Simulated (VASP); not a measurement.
Set up this calculation in VASP 6.6.1, as the native input.

* Task: single point
* Functional: PBE
* Dispersion: D3(BJ)
* Potentials or basis: VASP PAW PBE potentials, release 64 (O, C, S)
* Cutoff: 520 eV
* k mesh: 1 × 1 × 1
* Occupations: fermi-dirac, width 0.05 eV
* Spin: no spin polarisation
* Dipole correction: no
* Further INCAR settings: LREAL = Auto; ALGO = Fast; EDIFF = 1e-06; NBANDS = 82

The structure of CSO lies in POSCAR:

```
CSO
1.0
    8.7241410000      0.0000000000      0.0000000000
    0.0000000000      8.7241410000      0.0000000000
    0.0000000000      0.0000000000      8.7241410000
O C S
8 8 8
Direct
    0.8542732173     -0.1646580448      0.4148603284
    1.0788225454      0.4111464957      0.8289985226
    0.0189244993      0.5571207526      0.1560726724
    0.1199086535      0.9656308856      0.0552260675
    0.6529009561      0.2381094024      0.3049469283
    0.3155153040      0.8605431755      0.5870835879
    0.7089752447      0.7052728744      0.7148669422
    0.4726081341      0.4394931260      0.6757112247
    0.9065648985     -0.0592035365      0.4846207781
    0.9817241606      0.3434836736      0.8857720204
    0.0939232871      0.4862369831      0.2447461590
    0.2204686971      0.9438293122      0.1435098309
    0.6344808045      0.3652393972      0.3298548247
    0.3879465038      0.9420526330      0.6637902803
    0.7414139684      0.7598685074      0.8305230280
    0.4524113033      0.4952350037      0.7957345027
    0.9801308805      0.0747810014      0.5699701552
    0.8557862602      0.2452505066      0.9676024264
    0.1898639648      0.3908235779      0.3612275409
    0.3528714174      0.8846143133      0.2450785699
    0.6134242901      0.5411421021      0.3448820921
    0.5034879652      1.0361593193      0.7656799678
    0.7686945912      0.8136617691      0.9987229688
    0.3888749620      0.5593788546      0.9505921557
```

The cell was built by a generator and needn't be a form met in nature.

These files were run (other wordings do the same):

INCAR

```
SYSTEM = CSO
  PREC = Accurate
  ENCUT = 520
  EDIFF = 1E-6
  ISMEAR = -1
  SIGMA = 0.05
  LREAL = Auto
  LASPH = .True.
  NELM = 100
  ALGO = Fast
  ISIF = 2
  LWAVE = .False.
  LCHARG = .True.
  GGA = PE
  IVDW = 12
  LELF = .True.
  LVHAR = .True.
  NBANDS = 82
```

KPOINTS

```
regular mesh
0
Gamma
  1 1 1
  0 0 0
```

Potentials or basis: VASP PAW PBE potentials, release 64 (O, C, S).

Launch:

```console
$ cat potpaw_PBE.64/O/POTCAR potpaw_PBE.64/C/POTCAR potpaw_PBE.64/S/POTCAR > POTCAR
$ mpirun -np 1 vasp_gam > vasp.out
```

Results of the run:

```yaml
Pressure: 1.0 GPa
Largest_force: 4.016 eV/Å
Band_gap_on_the_k_mesh: 4.56 eV, direct
Dispersion_energy_per_atom: -0.078 eV
```

Caveat: the standard files for N, O and F lose accuracy on very short bonds.

It took 74 s on 1 thread of AMD EPYC 9R45 96-Core Processor (Zen 5) (shared host), peak memory 0.64 GiB.
